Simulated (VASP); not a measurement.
**Adsorption sites of OH on W(100)**

Where does OH sit on W(100), and how strongly does it bind?

Program: VASP 6.6.1. Level of theory: RPBE; plane waves and PAW (W), in the first sound run; inputs show where later runs differ. Results are calculated unless marked as measured.

### Step 1. Set-up

The structure is cubic, space group Im-3m (No. 229). Conventional cell: a = 3.160 Å, b = 3.160 Å, c = 3.160 Å, α = 90.00°, β = 90.00°, γ = 90.00°. Nearest to W lie 8 W at 2.74 Å.

Coordinates:

```cif
data_structure
_symmetry_space_group_name_H-M 'Im-3m'
_symmetry_Int_Tables_number 229
_cell_length_a 3.1600
_cell_length_b 3.1600
_cell_length_c 3.1600
_cell_angle_alpha 90.000
_cell_angle_beta 90.000
_cell_angle_gamma 90.000
_cell_volume 31.55
loop_
_atom_site_label
_atom_site_type_symbol
_atom_site_symmetry_multiplicity
_atom_site_Wyckoff_symbol
_atom_site_fract_x
_atom_site_fract_y
_atom_site_fract_z
_atom_site_occupancy
W1 W 2 a 0.00000 0.00000 0.00000 1
```

### Step 2. The bulk reference, job relaxation, k-mesh 17×17×17

The bulk crystal is relaxed first, so that the slabs are cut at this functional's lattice.

Input file INCAR:

```
SYSTEM = W
PREC = Accurate
ENCUT = 570
EDIFF = 1E-06
NELM = 120
ISMEAR = 1
SIGMA = 0.15
LREAL = .FALSE.
ALGO = Normal
GGA = RP
NBANDS = 9
LASPH = .TRUE.
LORBIT = 11
LWAVE = .FALSE.
LCHARG = .FALSE.
KPAR = 4
IBRION = 2
NSW = 30
ISIF = 3
EDIFFG = -0.01
POTIM = 0.4
```

Input file POSCAR:

```
W
1.0
   -1.5800000000      1.5800000000      1.5800000000
    1.5800000000     -1.5800000000      1.5800000000
    1.5800000000      1.5800000000     -1.5800000000
W
1
Direct
    0.0000000000      0.0000000000      0.0000000000
```

Input file KPOINTS:

```
Automatic mesh
0
Gamma
17 17 17
0 0 0
```

The projector-augmented-wave data sets are W (PBE family, release 64).

The run is started by

```console
$ mpirun -np 4 vasp_std
```

The program printed:

```text
[banner, memory and clock lines left out]
running    4 mpi-ranks, on    1 nodes
 distrk:  each k-point on    1 cores,    4 groups
 distr:  one band on    1 cores,    1 groups

 POSCAR found type information on POSCAR W
 POSCAR found :  1 types and       1 ions
|                                                                             |
|               ----> ADVICE to this user running VASP <----                  |
|                                                                             |
|     You enforced a specific xc type in the INCAR file but a different       |
|     [... a line on the potential file left out ...]
|     I HOPE YOU KNOW WHAT YOU ARE DOING!                                     |
|                                                                             |

 LDA part: xc-table for (Slater+PW92), standard interpolation
 POSCAR, INCAR and KPOINTS ok, starting setup
 FFT: planning ... GRIDC
 FFT: planning ... GRID_SOFT
 FFT: planning ... GRID
 WAVECAR not read
 entering main loop
       N       E                     dE             d eps       ncg     rms          rms(c)
DAV:   1     0.118833987182E+02    0.11883E+02   -0.32203E+03  2970   0.628E+02
DAV:   2    -0.125832741367E+02   -0.24467E+02   -0.23509E+02  3487   0.140E+02
DAV:   3    -0.130847522227E+02   -0.50148E+00   -0.49826E+00  3413   0.160E+01
DAV:   4    -0.130863412948E+02   -0.15891E-02   -0.15889E-02  3417   0.996E-01
DAV:   5    -0.130863451005E+02   -0.38057E-05   -0.38061E-05  3479   0.438E-02    0.195E+01
DAV:   6    -0.126386530492E+02    0.44769E+00   -0.31701E-01  3272   0.365E+00    0.976E+00
DAV:   7    -0.124530566420E+02    0.18560E+00   -0.42011E-01  3416   0.404E+00    0.354E-01
DAV:   8    -0.124518615337E+02    0.11951E-02   -0.25631E-03  3230   0.398E-01    0.174E-01
DAV:   9    -0.124517424016E+02    0.11913E-03   -0.23551E-04  3513   0.805E-02    0.321E-02
DAV:  10    -0.124517379107E+02    0.44909E-05   -0.32581E-05  3464   0.406E-02    0.237E-02
DAV:  11    -0.124517366064E+02    0.13043E-05   -0.91287E-07  1961   0.894E-03    0.438E-03
DAV:  12    -0.124517365695E+02    0.36896E-07   -0.39291E-08  1613   0.240E-03
   1 F= -.12451737E+02 E0= -.12451628E+02  d E =-.124517E+02
 curvature:   0.00 expect dE= 0.000E+00 dE for cont linesearch  0.000E+00
 trial: gam= 0.00000 g(F)=  0.172E-64 g(S)=  0.575E-01 ort = 0.000E+00 (trialstep = 0.100E+01)
 search vector abs. value=  0.575E-01
 bond charge predicted
       N       E                     dE             d eps       ncg     rms          rms(c)
DAV:   1    -0.124538851702E+02   -0.21486E-02   -0.22082E+00  2991   0.104E+01    0.424E+00
DAV:   2    -0.124195409881E+02    0.34344E-01   -0.39221E-02  3276   0.150E+00    0.181E+00
DAV:   3    -0.124099625223E+02    0.95785E-02   -0.26148E-02  3688   0.980E-01    0.552E-02
DAV:   4    -0.124099971240E+02   -0.34602E-04   -0.20283E-04  3313   0.921E-02    0.205E-02
DAV:   5    -0.124100474918E+02   -0.50368E-04   -0.13364E-04  3306   0.523E-02    0.746E-03
DAV:   6    -0.124100483295E+02   -0.83771E-06   -0.17705E-06  3241   0.104E-02
   2 F= -.12410048E+02 E0= -.12410051E+02  d E =0.416882E-01
[...]
3 F= -.12459556E+02 E0= -.12459517E+02  d E =-.781973E-02
 curvature:  -0.15 expect dE=-0.244E-05 dE for cont linesearch -0.244E-05
 ZBRENT: interpolating
 opt :   0.2761  next Energy=   -12.459559 (dE=-0.782E-02)
 bond charge predicted
       N       E                     dE             d eps       ncg     rms          rms(c)
DAV:   1    -0.124595597702E+02   -0.32381E-05   -0.71166E-05  3040   0.609E-02    0.246E-02
DAV:   2    -0.124595591997E+02    0.57043E-06   -0.99790E-07  2424   0.747E-03
   4 F= -.12459559E+02 E0= -.12459519E+02  d E =-.782263E-02
 curvature:  -0.14 expect dE=-0.348E-07 dE for cont linesearch -0.348E-07
 trial: gam= 0.00000 g(F)=  0.147E-65 g(S)=  0.251E-06 ort =-0.120E-03 (trialstep = 0.855E+00)
 search vector abs. value=  0.251E-06
 reached required accuracy - stopping structural energy minimisation
```

The job ended after 15 s (4 MPI ranks of Intel Xeon Platinum 8259CL at 2.50GHz (Skylake/Cascade Lake), shared host; peak memory 0.63 GiB).

The logs omit lines about the potential files and the build; timing stands in the text.

OUTCAR, selected parts (step 2):

```text
ion  position               nearest neighbor table
   1  0.000  0.000  0.000-

  LATTYP: Found a body centered cubic cell.
 ALAT       =     3.1600000000

 Subroutine GETGRP returns: Found 48 space group operations
 (whereof 48 operations were pure point group operations)

The static configuration has the point symmetry O_h .

 Found    165 irreducible k-points:

   k-points           NKPTS =    165   k-points in BZ     NKDIM =    165   number of bands    NBANDS=      9

   dimension x,y,z NGX =    24 NGY =   24 NGZ =   24
   dimension x,y,z NGXF=    48 NGYF=   48 NGZF=   48

   ENCUT  =  570.0 eV  41.89 Ry    6.47 a.u.   5.33  5.33  5.33*2*pi/ulx,y,z

   NELECT =       6.0000    total number of electrons

 k-points in reciprocal lattice and weights: Automatic mesh
   0.00000000  0.00000000  0.00000000       0.000
   0.05882353  0.00000000  0.00000000       0.002
   0.11764706  0.00000000  0.00000000       0.002
   0.17647059  0.00000000  0.00000000       0.002
   0.23529412  0.00000000  0.00000000       0.002
   0.29411765  0.00000000  0.00000000       0.002
   0.35294118  0.00000000  0.00000000       0.002
   0.41176471  0.00000000  0.00000000       0.002
   0.47058824  0.00000000  0.00000000       0.002
[...]
-0.47058824 -0.47058824  0.41176471       0.002
  -0.47058824  0.47058824  0.47058824       0.001

 average (electrostatic) potential at core
       1 -38.2128

 E-fermi :   7.7331

 k-point     1 :       0.0000    0.0000    0.0000
  band No.  band energies     occupation
      1      -1.8069      2.00000
      2       6.4846      2.00000
      3       6.4846      2.00000
      4       6.4846      2.00000
      5       9.8992     -0.00000
      6       9.8992     -0.00000
      7      22.8259      0.00000
      8      22.8259      0.00000
      9      22.8259      0.00000

 k-point     2 :       0.0588    0.0000    0.0000
  band No.  band energies     occupation
      1      -1.6469      2.00000
      2       6.3863      2.00000
      3       6.4634      2.00000
      4       6.6427      2.00000
      5       9.7445     -0.00000
      6       9.9016     -0.00000
      7      22.9624      0.00000
      8      23.1053      0.00000
      9      23.2131      0.00000

 k-point     3 :       0.1176    0.0000    0.0000
  band No.  band energies     occupation
      1      -1.1848      2.00000
      2       6.1167      2.00000
      3       6.3680      2.00000
      4       7.1119      2.00000
      5       9.4234     -0.00000
      6       9.9173     -0.00000
      7      23.2864      0.00000
      8      23.9157      0.00000
      9      24.1647      0.00000

  Total       -0.0014730     -0.0014730     -0.0014730     -0.0000000      0.0000000      0.0000000
  in kB       -0.1462646     -0.1462646     -0.1462646     -0.0000000      0.0000000      0.0000000
  external PRESSURE =      -0.1462646 kB  Pullay stress =       0.0000000 kB

  energy-cutoff  :      570.00
  volume of cell :       16.14
      direct lattice vectors                 reciprocal lattice vectors
    -1.591859435  1.591859435  1.591859435     0.000000000  0.314098085  0.314098085
     1.591859435 -1.591859435  1.591859435     0.314098085  0.000000000  0.314098085
     1.591859435  1.591859435 -1.591859435     0.314098085  0.314098085  0.000000000

 POSITION                                       TOTAL-FORCE (eV/Angst)
 -----------------------------------------------------------------------------------
      0.00000     -0.00000      0.00000         0.000000      0.000000      0.000000
 -----------------------------------------------------------------------------------
    total drift:                                0.000000      0.000000      0.000000

  FREE ENERGIE OF THE ION-ELECTRON SYSTEM (eV)
  ---------------------------------------------------
  free  energy   TOTEN  =       -12.4595591997 eV

  energy  without entropy=      -12.4594384620  energy(sigma->0) =      -12.45951895

 reached required accuracy - stopping structural energy minimisation

 total charge
# of ion       s       p       d       tot
------------------------------------------
    1        0.673   0.716   4.086   5.476

[... 3 further parts left out ...]
```

The PAW data sets were made with PBE, which is usual practice but a small mismatch for other functionals. The data set W keeps the semicore shell frozen, which is cheaper and a little less accurate. The run keeps the 48 symmetry operations of its start, so it cannot find a distortion of lower symmetry.

The steps of the relaxation:

| step | energy less that of the first step (eV) | largest force (eV/Å) | pressure (GPa) | volume (Å³) |
| --- | --- | --- | --- | --- |
| 1 | 0.0000 | 0.0000 | 7.15 | 15.78 |
| 2 | 0.0417 | 0.0000 | -15.62 | 17.10 |
| 3 | -0.0078 | 0.0000 | -0.12 | 16.14 |
| 4 | -0.0078 | 0.0000 | -0.01 | 16.14 |

| conventional cell, symmetrised | before | after | change |
| --- | --- | --- | --- |
| a (Å) | 3.160 | 3.184 | +0.8 % |
| b (Å) | 3.160 | 3.184 | +0.8 % |
| c (Å) | 3.160 | 3.184 | +0.8 % |
| volume (Å³/atom) | 15.78 | 16.14 | +2.3 % |

Final coordinates:

```xyz
1
Lattice="-1.5919 1.5919 1.5919 1.5919 -1.5919 1.5919 1.5919 1.5919 -1.5919" Properties=species:S:1:pos:R:3 pbc="T T T"
W     0.0000    0.0000    0.0000
```

Numbers from this step:

- electronic cycles: 26
- electrons: 6
- free energy (TOTEN): -12.46 eV
- Fermi energy: 7.733 eV
- metallic: yes

The run ended after 4 ionic steps, 0.008 eV below its first step, once forces and stress met EDIFFG = -0.01.

Energy at zero smearing: -12.45952 eV.

### Step 3. The bulk reference, job self-consistent run, k-mesh 20×20×20

Input file INCAR:

```
SYSTEM = W
PREC = Normal
ENCUT = 440
EDIFF = 1E-06
NELM = 120
ISMEAR = 1
SIGMA = 0.15
LREAL = .FALSE.
ALGO = Fast
GGA = RP
NBANDS = 9
LASPH = .TRUE.
LORBIT = 11
LWAVE = .FALSE.
LCHARG = .FALSE.
KPAR = 4
```

Input file POSCAR:

```
W
1.0
   -1.5918594347      1.5918594347      1.5918594347
    1.5918594347     -1.5918594347      1.5918594347
    1.5918594347      1.5918594347     -1.5918594347
W
1
Direct
    0.0000000000      0.0000000000      0.0000000000
```

Input file KPOINTS:

```
Automatic mesh
0
Gamma
20 20 20
0 0 0
```

The run is started by

```console
$ mpirun -np 4 vasp_std
```

The program printed:

```text
[banner, memory and clock lines left out]
running    4 mpi-ranks, on    1 nodes
[...]
[... a notice as in an earlier step ...]

 LDA part: xc-table for (Slater+PW92), standard interpolation
 POSCAR, INCAR and KPOINTS ok, starting setup
[...]
entering main loop
       N       E                     dE             d eps       ncg     rms          rms(c)
DAV:   1     0.530834955395E+01    0.53083E+01   -0.26385E+03  4624   0.491E+02
DAV:   2    -0.127619562119E+02   -0.18070E+02   -0.17287E+02  5356   0.120E+02
DAV:   3    -0.131179066023E+02   -0.35595E+00   -0.35222E+00  5326   0.132E+01
DAV:   4    -0.131188526207E+02   -0.94602E-03   -0.94596E-03  5363   0.765E-01
[...]
RMM:  12    -0.124625918754E+02   -0.20104E-05   -0.15613E-05  5164   0.245E-02    0.736E-02
RMM:  13    -0.124625900991E+02    0.17763E-05   -0.18605E-06  4375   0.106E-02    0.854E-03
RMM:  14    -0.124625902045E+02   -0.10544E-06   -0.18151E-07  3058   0.394E-03
   1 F= -.12462590E+02 E0= -.12462797E+02  d E =0.620104E-03
```

Run time: 4.4 s. Hardware: 4 MPI ranks; peak memory 0.5 GiB; 15 s of CPU time.

Parts of OUTCAR (step 3):

```text
  Total       -0.0166313     -0.0166313     -0.0166313     -0.0000000      0.0000000     -0.0000000
  in kB       -1.6514397     -1.6514397     -1.6514397     -0.0000000      0.0000000     -0.0000000
  external PRESSURE =      -1.6514397 kB  Pullay stress =       0.0000000 kB

 POSITION                                       TOTAL-FORCE (eV/Angst)
 -----------------------------------------------------------------------------------
      0.00000      0.00000      0.00000         0.000000      0.000000      0.000000
 -----------------------------------------------------------------------------------
    total drift:                               -0.000000     -0.000000     -0.000000

  FREE ENERGIE OF THE ION-ELECTRON SYSTEM (eV)
  ---------------------------------------------------
  free  energy   TOTEN  =       -12.4625902045 eV

  energy  without entropy=      -12.4632103083  energy(sigma->0) =      -12.46279691

[... 3 further parts left out ...]
[key lines of the parts left out:]
E-fermi :   7.7741
```

Numbers from this step:

| Quantity | Value |
| --- | --- |
| electronic cycles | 14 |
| energy at zero smearing | -12.46 eV |
| Fermi energy | 7.774 eV |

Energy at zero smearing: -12.46280 eV.

The run ends at a pressure of -0.17 GPa.

(Continued in part 2 of 6.)

[Lines on the potential files, build, host, timing and source positions are cut from VASP's logs without a mark.]

[Logs are printed without paths, hosts, clocks, repeated set-up lines and the standing remarks that a program may print on its own settings, such as how far it seeks lower states.]

[Hosts, paths, dates, database ids (printed as entryN), source tags and the programs' standing remarks are cut or masked in the printed files.]

[Runs that stopped without an error message from VASP are left out.]

[In band tables of VASP the shares of atoms and orbitals are scaled to a sum of 1 inside the atoms' spheres.]
